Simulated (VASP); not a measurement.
Calculation: PBEsol GGA, VASP's PBE PAW potentials (set 64) (plane waves; VASP).

VASP ran on this input.

**INCAR**
```
ALGO  =  Normal
EDIFF  =  1E-6
ENCUT  =  300
GGA  =  PS
ISIF  =  2
ISMEAR  =  0
ISPIN  =  2
LASPH  =  .TRUE.
LCHARG  =  .FALSE.
LMAXMIX  =  4
LORBIT  =  11
LREAL  =  .FALSE.
LWAVE  =  .FALSE.
NELM  =  100
PREC  =  Accurate
SIGMA  =  0.272
SYSTEM  =  ZrNi5
```

### KPOINTS
```
kpoints
0
G
 6 6 6
```

File POSCAR:
```
ZrNi5
1
    0.0000000000     3.2460430000     3.2460430000
    3.2460430000     0.0000000000     3.2460430000
    3.2460430000     3.2460430000     0.0000000000
Zr Ni
1 5
Direct
  0.0000000000   0.0000000000   0.0000000000
  0.2500000000   0.2500000000   0.2500000000
  0.6234700000   0.6234700000   0.6234700000
  0.1295900000   0.6234700000   0.6234700000
  0.6234700000   0.6234700000   0.1295900000
  0.6234700000   0.1295900000   0.6234700000
```

POTCAR, in this order: Zr_sv Ni (PBE.64 set). Program: vasp_std. The INCAR's line for the spin-polarised start is left out here.

What VASP printed:

OSZICAR:
```
       N       E                     dE             d eps       ncg     rms          rms(c)
DAV:   1     0.422143182431E+03    0.42214E+03   -0.19860E+04  2432   0.151E+03
DAV:   2    -0.140738033496E+02   -0.43622E+03   -0.41944E+03  2446   0.378E+02
DAV:   3    -0.467685480563E+02   -0.32695E+02   -0.30750E+02  2648   0.127E+02
DAV:   4    -0.486720286330E+02   -0.19035E+01   -0.18900E+01  3778   0.244E+01
DAV:   5    -0.487066502160E+02   -0.34622E-01   -0.34548E-01  3036   0.330E+00    0.344E+01
DAV:   6    -0.535323168302E+02   -0.48257E+01   -0.12612E+02  2774   0.151E+02    0.354E+01
DAV:   7    -0.418020197942E+02    0.11730E+02   -0.37796E+01  2910   0.730E+01    0.856E+00
DAV:   8    -0.420796670692E+02   -0.27765E+00   -0.65016E+00  3432   0.233E+01    0.675E+00
DAV:   9    -0.418378826478E+02    0.24178E+00   -0.12493E+00  3042   0.123E+01    0.239E+00
DAV:  10    -0.418516099646E+02   -0.13727E-01   -0.16482E-01  3674   0.589E+00    0.280E+00
DAV:  11    -0.418488531554E+02    0.27568E-02   -0.26934E-01  3082   0.796E+00    0.190E+00
DAV:  12    -0.418291300119E+02    0.19723E-01   -0.67505E-02  3738   0.461E+00    0.344E-01
DAV:  13    -0.418297704150E+02   -0.64040E-03   -0.62373E-03  3252   0.112E+00    0.388E-01
DAV:  14    -0.418294062992E+02    0.36412E-03   -0.10214E-03  2726   0.447E-01    0.233E-01
DAV:  15    -0.418291318790E+02    0.27442E-03   -0.11942E-03  3764   0.483E-01    0.485E-02
DAV:  16    -0.418291687992E+02   -0.36920E-04   -0.17787E-04  3116   0.108E-01    0.712E-02
DAV:  17    -0.418291579562E+02    0.10843E-04   -0.26932E-05  2846   0.705E-02    0.475E-02
DAV:  18    -0.418291562959E+02    0.16603E-05   -0.29093E-05  2982   0.611E-02    0.293E-02
DAV:  19    -0.418291569541E+02   -0.65826E-06   -0.12594E-05  2652   0.367E-02    0.196E-02
DAV:  20    -0.418291568856E+02    0.68578E-07   -0.21070E-06  1540   0.135E-02
   1 F= -.41829157E+02 E0= -.41710574E+02  d E =-.237165E+00  mag=     0.0014
```

### OUTCAR
```
------------------------ aborting loop because EDIFF is reached ----------------------------------------
  FORCE on cell =-STRESS in cart. coord.  units (eV):
  Direction    XX          YY          ZZ          XY          YZ          ZX
  --------------------------------------------------------------------------------------
  Total        5.2353723      5.2353723      5.2353723      0.0000000     -0.0000000      0.0000000
  in kB      122.6211405    122.6211405    122.6211405      0.0000000     -0.0000000      0.0000000
  external PRESSURE =     122.6211405 kB  Pullay stress =       0.0000000 kB
  volume of cell :       68.41
      direct lattice vectors                 reciprocal lattice vectors
     0.000000000  3.246043000  3.246043000    -0.154033696  0.154033696  0.154033696
     3.246043000  0.000000000  3.246043000     0.154033696 -0.154033696  0.154033696
     3.246043000  3.246043000  0.000000000     0.154033696  0.154033696 -0.154033696
 POSITION                                       TOTAL-FORCE (eV/Angst)
 -----------------------------------------------------------------------------------
      0.00000      0.00000      0.00000        -0.000000     -0.000000     -0.000000
      1.62302      1.62302      1.62302        -0.000000     -0.000000     -0.000000
      4.04762      4.04762      4.04762         0.158773      0.158773      0.158773
      4.04762      2.44447      2.44447         0.158773     -0.158773     -0.158773
      2.44447      2.44447      4.04762        -0.158773     -0.158773      0.158773
      2.44447      4.04762      2.44447        -0.158773      0.158773     -0.158773
 -----------------------------------------------------------------------------------
    total drift:                                0.000002      0.000002      0.000003
  FREE ENERGIE OF THE ION-ELECTRON SYSTEM (eV)
  ---------------------------------------------------
  free  energy   TOTEN  =       -41.8291568856 eV

  energy  without entropy=      -41.5919918077  energy(sigma->0) =      -41.71057435

 total charge

# of ion       s       p       d       tot
------------------------------------------
    1        2.216   6.009   1.671   9.896
    2        0.472   0.415   8.345   9.232
    3        0.600   0.619   8.392   9.611
    4        0.600   0.619   8.392   9.611
    5        0.600   0.619   8.392   9.611
    6        0.600   0.619   8.392   9.611
--------------------------------------------------
tot          5.089   8.899  43.584  57.573

 magnetization (x)

# of ion       s       p       d       tot
------------------------------------------
    1       -0.000  -0.000  -0.000  -0.000
    2        0.000  -0.000   0.002   0.002
    3        0.000  -0.000   0.001   0.001
    4        0.000  -0.000   0.001   0.001
    5        0.000  -0.000   0.001   0.001
    6        0.000  -0.000   0.001   0.001
--------------------------------------------------
tot          0.000  -0.000   0.005   0.005
```
(Selected blocks of OUTCAR.)

At this cut-off the stress carries a Pulay error, which pulls relaxed volumes low. The run has a spin-polarised start.

The structure comes from a computed database's ZrNi5 entry (F-43m); how it stands against other phases isn't given here. The cell was scaled from that entry's and not relaxed at this level; the large positive pressure shows that it is compressed.
